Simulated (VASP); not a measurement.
These are RPBE GGA, VASP's PBE PAW potentials (set 64) (plane waves; VASP) values and carry that method's errors.

The input files of a VASP run:

**POSCAR**
```
MgSe
1
    0.0000000000     2.7300000000     2.7300000000
    2.7300000000     0.0000000000     2.7300000000
    2.7300000000     2.7300000000     0.0000000000
Mg Se
1 1
Direct
  0.0000000000   0.0000000000   0.0000000000
  0.5000000000   0.5000000000   0.5000000000
```

**INCAR**
```
! general
SYSTEM =MgSe
PREC   =Accurate
ENCUT  =520
LREAL  =F
LASPH  =T

! electronic loop
EDIFF  =1E-6
NELM   =100
ALGO   =Normal
LMAXMIX=4

! smearing
ISMEAR =0
SIGMA  =0.05

! functional
GGA    =RP

! ions
IBRION =2
NSW    =60
ISIF   =3
EDIFFG =-0.01

! output
LWAVE  =F
LCHARG =F
```

File KPOINTS:
```
Automatic mesh
0
Gamma
8 8 8
0 0 0
```

POTCAR, in this order: Mg Se (PBE.64 set). Program: vasp_std.

Energy and stress use the plane-wave basis of the starting cell.

### Question
Estimate the energy per atom (σ→0), volume per atom, band gap (on the k-mesh).

### Answer

```yaml
energy per atom (σ→0): -3.479 eV/atom
band gap (on the k-mesh): 1.83 eV
volume_per_atom: 21.44 Å^3/atom
```

### OSZICAR
```
...
   2 F= -.69572464E+01 E0= -.69572464E+01  d E =-.216474E-01
       N       E                     dE             d eps       ncg     rms          rms(c)
DAV:   1    -0.695995589031E+01   -0.27098E-02   -0.44234E-02   520   0.126E+00    0.252E-01
DAV:   2    -0.695811190855E+01    0.18440E-02   -0.43584E-03   480   0.345E-01    0.844E-02
DAV:   3    -0.695783473034E+01    0.27718E-03   -0.15212E-03   520   0.199E-01    0.526E-02
DAV:   4    -0.695783348370E+01    0.12466E-05   -0.14352E-05   464   0.306E-02    0.304E-02
DAV:   5    -0.695783358642E+01   -0.10272E-06   -0.45394E-06   520   0.171E-02
   3 F= -.69578336E+01 E0= -.69578336E+01  d E =-.222346E-01
```

The compound is MgSe in the rock salt structure. This run relaxes it. Symmetry was kept, so distortions that lower it aren't found.
